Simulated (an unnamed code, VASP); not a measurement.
Two plane-wave programs on GaF

INCAR

```
SYSTEM = GaF
PREC = Accurate
ENCUT = 600
EDIFF = 1E-6
ISMEAR = -1
SIGMA = 0.05
LREAL = .FALSE.
LASPH = .TRUE.
NELM = 100
ALGO = Normal
ISIF = 3
LWAVE = .FALSE.
LCHARG = .FALSE.
GGA = RP
IVDW = 13
IBRION = 2
NSW = 40
EDIFFG = -0.02
```

The input KPOINTS:

```
Automatic mesh
0
G
  9 9 9
  0 0 0
```

The input POSCAR:

```
GaF
1.0
    0.0000000000      2.5769602800      2.5769602800
    2.5769602800      0.0000000000      2.5769602800
    2.5769602800      2.5769602800      0.0000000000
Ga F
1 1
Direct
    0.2500000000      0.2500000000      0.2500000000
    0.0000000000      0.0000000000      0.0000000000
```

File input.yaml:

```yaml
crystal:
  lattice:
    - [0.0, 2.57696028, 2.57696028]
    - [2.57696028, 0.0, 2.57696028]
    - [2.57696028, 2.57696028, 0.0]
  atoms:
    - { symbol: Ga, position: [0.25, 0.25, 0.25] }
    - { symbol: F, position: [0.0, 0.0, 0.0] }
hamiltonian:
  xc: rpbe
  pseudopotentials: { kind: paw }
  dispersion: d4
kpoints:
  mp_grid: { grid: [9, 9, 9] }
scf:
  occupations: { method: fermi_dirac, width: 0.05 }
output:
  forces: true
  stress: true
  eigenvalues: true
  write_density: true
  write_potential: true
  elf: true
  volumetric_format: npy
relax:
  f_tol: 0.01
  max_steps: 40
  cell: { stress_tol: 0.05 }
```

The cell was built by a generator and needn't be a form met in nature.

Alike in both runs: task relaxation of cell and atoms; functional RPBE; dispersion D4; k mesh 9 × 9 × 9; occupations fermi-dirac, width 0.05 eV; no spin polarisation.

|  | VASP | unnamed code |
| --- | --- | --- |
| version | VASP 6.6.1 | unnamed code |
| potentials or method | VASP PAW PBE potentials, release 64 (Ga_d, F) | unnamed-code PAW |
| plane-wave cutoff (eV) | 600 | 420 |
| valence electrons in the cell | 20 | 20 |

```tsv
	VASP	unnamed code	unnamed code less VASP
gap on the k mesh at the Fermi level, each at its own relaxed structure (eV)	2.42	2.42	+0.001
relaxed volume (Å³/atom)	22.52	22.50	-0.022
relaxed cell length with the largest relative difference (Å)	3.994	3.992	-0.0013
energy change over the relaxation (meV/atom)	-341	-342	-1.5
```

Caveats: the volume moved by over 15 %; the PAW data sets were made with another functional, which shifts forces and pressure a little (VASP); an odd mesh through Γ misses points on the zone boundary, where band edges often lie (VASP); odd divisions of the mesh miss points on the zone boundary, where band edges often lie, so the gap on the mesh can be too wide (unnamed code); the plane-wave basis is chosen anew once the cell has moved, so the energies of steps on either side of that aren't comparable (unnamed code); the PAW data sets come from PBE, with cores solved anew for the run's functional, which leaves a small shift of forces and pressure (unnamed code). A hybrid or GW would open this gap; RPBE tends to underestimate it.

Time and hardware:

- unnamed code: 16 s of wall time on 2 threads of an Arm Neoverse V2, started by `dft run input.yaml --threads 2 --pin off --max-ram 5632MiB --backend cpu --events-out ev --progress --plain --runs-dir out`.

Each run was timed once on a host shared with other jobs, which can slow it. The unnamed code's time covers its whole relaxation, of 12 steps. The unnamed code was a development build. These times show the scale of the cost.
